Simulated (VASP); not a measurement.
# LuAlAs2 (P1) in VASP: notebook

LuAlAs2 is run at these levels: PBE; tasks: single point.

All numbers are computed with VASP 6.6.1; they aren't measurements. Logs are shortened: lines on timing, memory, paths and dates and some standing lists are left out, and cuts for length are marked.

**1. The cell of the first run**

The typed cell holds 16 atoms: a = 7.791 Å, b = 7.791 Å, c = 5.638 Å, α = 90.00°, β = 90.00°, γ = 90.00°.

**2. Single point, PBE**

INCAR

```
PREC = Accurate ; ENCUT = 520
EDIFF = 1E-6 ; ISMEAR = -1
SIGMA = 0.086 ; LREAL = Auto
LASPH = True ; NELM = 80
ALGO = Normal ; ISIF = 2
LWAVE = False ; LCHARG = False
GGA = PE ; NBANDS = 90
```

KPOINTS

```
Automatic mesh
0
Gamma
  2 2 2
```

POSCAR

```
LuAlAs2
1.0
    7.7911420000      0.0000000000      0.0000000000
    0.0000000000      7.7911420000      0.0000000000
    0.0000000000      0.0000000000      5.6383350000
Al As Lu
4 8 4
Direct
   -0.0125344911     -0.0188429373      0.0195213658
    0.0122133572      0.4984424620      0.0079188271
    0.4540698912     -0.0224092951     -0.0015440729
    0.5208142786      0.5213045790     -0.0080777393
   -0.0219315731      0.0019183324      0.4912155805
    0.2582365974      0.2421697615      0.0124728311
   -0.0096474946      0.4890021257      0.5220360266
    0.2428561821      0.7493530473     -0.0036212818
    0.4877830490     -0.0101938843      0.5176952061
    0.7439259867      0.2693517844     -0.0000881466
    0.4940867462      0.5116993119      0.5171349343
    0.7483981167      0.7626924269     -0.0080232906
    0.2488977867      0.2497970131      0.4895338784
    0.2533953302      0.7482777236      0.4958736932
    0.7589981032      0.2603645268      0.5013308007
    0.7544460106      0.7432916766      0.5032709124
```

Potentials or basis: VASP PAW PBE potentials, release 64 (Al, As, Lu).

The run is started by

```
$ cat potpaw_PBE.64/Al/POTCAR potpaw_PBE.64/As/POTCAR potpaw_PBE.64/Lu/POTCAR > POTCAR
$ mpirun -np 1 vasp_std > vasp.out
```

OUTCAR:

```text
PREC = Accurate
   ENCUT = 520
   EDIFF = 1E-6
   ISMEAR = -1
   LREAL = Auto
   LASPH = True
   NELM = 80
   ISIF = 2
   GGA = PE

 ion  position               nearest neighbor table
   1  0.987  0.981  0.020-  12 2.53   5 2.67   8 2.69   6 2.93  10 2.94   5 2.98
   2  0.012  0.498  0.008-   8 2.66   7 2.75  10 2.75   6 2.77   7 2.90  12 2.91
   3  0.454  0.978  0.998-   8 2.42   6 2.57   9 2.73  12 2.84   9 2.94
   4  0.521  0.521  0.992-  12 2.58  10 2.62  11 2.69   8 2.80  11 2.97   6 2.99
   5  0.978  0.002  0.491-  15 2.64  16 2.66   1 2.67  13 2.86  14 2.92   1 2.98
   6  0.258  0.242  0.012-   3 2.57  13 2.69   2 2.77   1 2.93  13 2.95   4 2.99
   7  0.990  0.489  0.522-  15 2.54  16 2.70   2 2.75  13 2.75  14 2.88   2 2.90
   8  0.243  0.749  0.996-   3 2.42   2 2.66   1 2.69   4 2.80  14 2.82  14 2.82
   9  0.488  0.990  0.518-  14 2.63   3 2.73  13 2.76  16 2.83   3 2.94  15 2.99
  10  0.744  0.269  1.000-   4 2.62   2 2.75  15 2.81  15 2.83   1 2.94
  11  0.494  0.512  0.517-  14 2.63   4 2.69  16 2.72  13 2.80  15 2.85   4 2.97
  12  0.748  0.763  0.992-   1 2.53   4 2.58  16 2.76   3 2.84  16 2.89   2 2.91
  13  0.249  0.250  0.490-   6 2.69   7 2.75   9 2.76  11 2.80   5 2.86   6 2.95
  14  0.253  0.748  0.496-   9 2.63  11 2.63   8 2.82   8 2.82   7 2.88   5 2.92
  15  0.759  0.260  0.501-   7 2.54   5 2.64  10 2.81  10 2.83  11 2.85   9 2.99  16 3.76
  16  0.754  0.743  0.503-   5 2.66   7 2.70  11 2.72  12 2.76   9 2.83  12 2.89  15 3.76

  LATTYP: Found a simple tetragonal cell.
 ALAT       =     7.7911420000
 C/A-ratio  =     0.7236853083

  Lattice vectors:

 A1 = (   7.7911420000,   0.0000000000,   0.0000000000)
 A2 = (   0.0000000000,   7.7911420000,   0.0000000000)
 A3 = (   0.0000000000,   0.0000000000,   5.6383350000)

Analysis of symmetry for initial positions (statically):
=====================================================================
 Subroutine PRICEL returns:
 Original cell was already a primitive cell.

 Routine SETGRP: Setting up the symmetry group for a
 simple tetragonal supercell.

 Subroutine GETGRP returns: Found  1 space group operations
 (whereof  1 operations were pure point group operations)
 out of a pool of 16 trial point group operations.

The static configuration has the point symmetry C_1 .

Analysis of symmetry for dynamics (positions and initial velocities):
=====================================================================
 Subroutine PRICEL returns:
 Original cell was already a primitive cell.

 Routine SETGRP: Setting up the symmetry group for a
 simple tetragonal supercell.

 Subroutine GETGRP returns: Found  1 space group operations
 (whereof  1 operations were pure point group operations)
 out of a pool of 16 trial point group operations.

The dynamic configuration has the point symmetry C_1 .

 Subroutine INISYM returns: Found  1 space group operations
 (whereof  1 operations are pure point group operations),
 and found     1 'primitive' translations

----------------------------------------------------------------------------------------

                                     Primitive cell

  volume of cell :     342.2576

  direct lattice vectors                    reciprocal lattice vectors
     7.791142000  0.000000000  0.000000000     0.128350889  0.000000000  0.000000000
     0.000000000  7.791142000  0.000000000     0.000000000  0.128350889  0.000000000
     0.000000000  0.000000000  5.638335000     0.000000000  0.000000000  0.177357323

  length of vectors
     7.791142000  7.791142000  5.638335000     0.128350889  0.128350889  0.177357323

  position of ions in fractional coordinates (direct lattice)
     0.987465509  0.981157063  0.019521366
     0.012213357  0.498442462  0.007918827
     0.454069891  0.977590705  0.998455927
     0.520814279  0.521304579  0.991922261
     0.978068427  0.001918332  0.491215580
     0.258236597  0.242169762  0.012472831
[... 8 lines left out ...]
     0.758998103  0.260364527  0.501330801
     0.754446011  0.743291677  0.503270912

  ion indices of the primitive-cell ions
   primitive index   ion index
                 1           1
                 2           2
                 3           3
                 4           4
                 5           5
                 6           6
[... 8 lines left out ...]
                15          15
                16          16

----------------------------------------------------------------------------------------

 KPOINTS: Automatic mesh

Automatic generation of k-mesh.
 Grid dimensions read from file:
 generate k-points for:    2    2    2

 Generating k-lattice:

  Cartesian coordinates                     Fractional coordinates (reciprocal lattice)
     0.064175444  0.000000000  0.000000000     0.500000000  0.000000000  0.000000000
     0.000000000  0.064175444  0.000000000     0.000000000  0.500000000  0.000000000
     0.000000000  0.000000000  0.088678661     0.000000000  0.000000000  0.500000000

  Length of vectors
     0.064175444  0.064175444  0.088678661

  Shift w.r.t. Gamma in fractional coordinates (k-lattice)
     0.000000000  0.000000000  0.000000000

 Subroutine IBZKPT returns following result:
 ===========================================

 Found      8 irreducible k-points:

 Following reciprocal coordinates:
            Coordinates               Weight
  0.000000  0.000000  0.000000      1.000000
  0.500000  0.000000  0.000000      1.000000
  0.000000  0.500000  0.000000      1.000000
  0.500000  0.500000  0.000000      1.000000
  0.000000  0.000000  0.500000      1.000000
  0.500000  0.000000  0.500000      1.000000
  0.000000  0.500000  0.500000      1.000000
  0.500000  0.500000  0.500000      1.000000
   k-points           NKPTS =      8   k-points in BZ     NKDIM =      8   number of bands    NBANDS=     90
   number of dos      NEDOS =    301   number of ions     NIONS =     16
   total plane-waves  NPLWV = 151200
   dimension x,y,z NGX =    60 NGY =   60 NGZ =   42
   dimension x,y,z NGXF=   120 NGYF=  120 NGZF=   84
   ions per type =               4   8   4
   NGX,Y,Z   is equivalent  to a cutoff of  12.80, 12.80, 12.38 a.u.
   NGXF,Y,Z  is equivalent  to a cutoff of  25.61, 25.61, 24.77 a.u.
 SYSTEM =  unknown system
   PREC   = accura    normal or accurate (medium, high low for compatibility)
   ISTART =      0    job   : 0-new  1-cont  2-samecut
   ICHARG =      2    charge: 1-file 2-atom 10-const
   ISPIN  =      1    spin polarized calculation?
   LNONCOLLINEAR =      F non collinear calculations
   LSORBIT =      F    spin-orbit coupling
   LASPH  =      T    aspherical Exc in radial PAW
   ENCUT  =  520.0 eV  38.22 Ry    6.18 a.u.  14.49 14.49 10.48*2*pi/ulx,y,z
   NELM   =     80;   NELMIN=  2; NELMDL= -5     # of ELM steps
   EDIFF  = 0.1E-05   stopping-criterion for ELM
   LREAL  =      T    real-space projection
   EDIFFG = 0.1E-04   stopping-criterion for IOM
   NSW    =      0    number of steps for IOM
   IBRION =     -1    ionic relax: 0-MD 1-quasi-New 2-CG
   NFREE  =      0    steps in history (QN), initial steepest desc. (CG)
   ISIF   =      2    stress and relaxation
   ISYM   =      2    0-nonsym 1-usesym 2-fastsym
   POTIM  = 0.5000    time-step for ionic-motion
   TEBEG  =    0.0;   TEEND  =   0.0 temperature during run
   PSTRESS=    0.0 pullay stress
   NELECT =     152.0000    total number of electrons
   NUPDOWN=      -1.0000    fix difference up-down
   EMIN   =  10.00;   EMAX   =-10.00  energy-range for DOS
   EFERMI =   0.00;   METHOD = LEGACY
   ISMEAR =    -1;   SIGMA  =   0.09  broadening in eV -4-tet -1-fermi 0-gaus
   EFERMI_NEDOS =   21; number of points for ismear=-14 and -15
   IALGO  =     38    algorithm
   IMIX   =      4    mixing-type and parameters
     AMIX     =   0.40;   BMIX     =  1.00
     AMIX_MAG =   1.60;   BMIX_MAG =  1.00
  volume/ion in A,a.u.               =      21.39       144.35
  Fermi-wavevector in a.u.,A,eV,Ry     =   1.249027  2.360318 21.226003  1.560067
  Thomas-Fermi vector in A             =   2.383086
   LORBIT       =      0    0 simple, 1 ext, 2 COOP (PROOUT), +10 PAW based schemes
   GGA     = PE    functional components
   LHFCALC =     F    Hartree Fock is set to
   AEXX    =    0.0000 exact exchange contribution
   IVDW    =     0    specifies the selected vdW correction
   LEPSILON=     F    determine dielectric tensor
   LRPA    =     F    only Hartree local field effects (RPA)
 non-spin polarized calculation
  energy-cutoff  :      520.00
  volume of cell :      342.26
 maximum number of plane-waves:      9268
 NGX is ok and might be reduce to    60
   NGX = 29   NGY = 29   NGZ = 21

 number of electron     152.0000001 magnetization

 Free energy of the ion-electron system (eV)
  ---------------------------------------------------
  ext. energy  EPLUGINS =         0.00000000
  ---------------------------------------------------
  free energy    TOTEN  =       -79.97337057 eV

  energy without entropy =      -79.87800375  energy(sigma->0) =      -79.92568716

 E-fermi :   4.5571     XC(G=0): -10.3403

 val. band max:        4.5232944887   @ k =   0.0000   0.0000   0.0000
 cond. band min:       4.5988779129   @ k =   0.5000   0.0000   0.0000
 fundamental gap:      0.0755834242
 Fermi energy:         4.5571000941

 k-point     1 :       0.0000    0.0000    0.0000
  band No.  band energies     occupation
      1     -51.4550      2.00000
      2     -51.4417      2.00000
      3     -51.3915      2.00000
      4     -51.2921      2.00000
      5     -22.2233      2.00000
      6     -22.2122      2.00000
[... 80 lines left out ...]
     87       7.7306      0.00000
     88       7.7867      0.00000

 k-point     2 :       0.5000    0.0000    0.0000
  band No.  band energies     occupation
      1     -51.4550      2.00000
      2     -51.4417      2.00000
      3     -51.3916      2.00000
      4     -51.2921      2.00000
      5     -22.2229      2.00000
      6     -22.2090      2.00000
[... 535 lines left out ...]
     87       7.9224      0.00000
     88       8.0964      0.00000

 k-point     8 :       0.5000    0.5000    0.5000
  band No.  band energies     occupation
      1     -51.4549      2.00000
      2     -51.4418      2.00000
      3     -51.3916      2.00000
      4     -51.2921      2.00000
      5     -22.2254      2.00000
      6     -22.1839      2.00000
[... 80 lines left out ...]
     87       7.9970      0.00000
     88       8.0165      0.00000
 [bands above 88 left out]

------------------------ aborting loop because EDIFF is reached ----------------------------------------

  FORCE on cell =-STRESS in cart. coord.  units (eV):
  Direction    XX          YY          ZZ          XY          YZ          ZX
  --------------------------------------------------------------------------------------
  -------------------------------------------------------------------------------------
  Total        8.3396065     10.9601610     -0.0864426      2.8090704      0.1001690      0.2047109
  in kB       39.0393901     51.3067377     -0.4046552     13.1498288      0.4689113      0.9582932
  external PRESSURE =      29.9804909 kB  Pullay stress =       0.0000000 kB

 VOLUME and BASIS-vectors are now :
 -----------------------------------------------------------------------------
  energy-cutoff  :      520.00
  volume of cell :      342.26
      direct lattice vectors                 reciprocal lattice vectors
     7.791142000  0.000000000  0.000000000     0.128350889  0.000000000  0.000000000
     0.000000000  7.791142000  0.000000000     0.000000000  0.128350889  0.000000000
     0.000000000  0.000000000  5.638335000     0.000000000  0.000000000  0.177357323

 POSITION                                       TOTAL-FORCE (eV/Angst)
 -----------------------------------------------------------------------------------
      7.69348      7.64433      0.11007         0.286816      0.510016      0.062331
      0.09516      3.88344      0.04465        -0.406482     -0.269777      0.029885
      3.53772      7.61655      5.62963         0.884235      0.524560     -0.008652
      4.05774      4.06156      5.59279        -0.108972     -0.405561     -0.004426
      7.62027      0.01495      2.76964         1.322329     -0.211978      0.079395
      2.01196      1.88678      0.07033        -0.247576      0.121061     -0.846846
[... 8 lines left out ...]
      5.91346      2.02854      2.82667        -1.921095     -1.065206     -0.179729
      5.87800      5.79109      2.83761        -0.424871      0.276223     -0.475256
 -----------------------------------------------------------------------------------
    total drift:                               -0.003412      0.010475     -0.019290

  FREE ENERGIE OF THE ION-ELECTRON SYSTEM (eV)
  ---------------------------------------------------
  free  energy   TOTEN  =       -79.9733705698 eV

  energy  without entropy=      -79.8780037507  energy(sigma->0) =      -79.92568716
```

Wall time 6.6 min (1 thread of Intel Xeon Platinum 8488C (Sapphire Rapids), shared host); peak memory 0.47 GiB.

Results:

| Item | Value |
| --- | --- |
| Free energy | -79.9734 eV |
| Pressure | 3.0 GPa |
| Largest force | 2.204 eV/Å |
| Band gap on the k mesh | 0.08 eV (least direct gap 0.29 eV) |

Forces on the atoms (eV/Å):
```
Al   0.287  0.510  0.062
Al  -0.406 -0.270  0.030
Al   0.884  0.525 -0.009
Al  -0.109 -0.406 -0.004
As   1.322 -0.212  0.079
As  -0.248  0.121 -0.847
As   1.482  1.349 -0.006
As  -0.694 -0.682  0.110
As   0.874  0.945  0.000
As   0.103  0.136  0.212
As   0.112 -1.124 -0.145
As  -0.288  0.058  0.484
Lu   0.135 -0.218  0.774
Lu  -1.109  0.056 -0.085
Lu  -1.921 -1.065 -0.180
Lu  -0.425  0.276 -0.475
```

Caveat: the k points lie up to 0.56 Å⁻¹ apart; the atoms stand as in a frame of molecular dynamics; semilocal functionals underestimate gaps, and a narrow one can read as zero; spin-orbit coupling is left out, which moves the levels of the heavy elements; forces of over 1 eV/Å act on the atoms, so gaps and moduli don't describe the material at rest.

(Continued in part 2 of 2.)
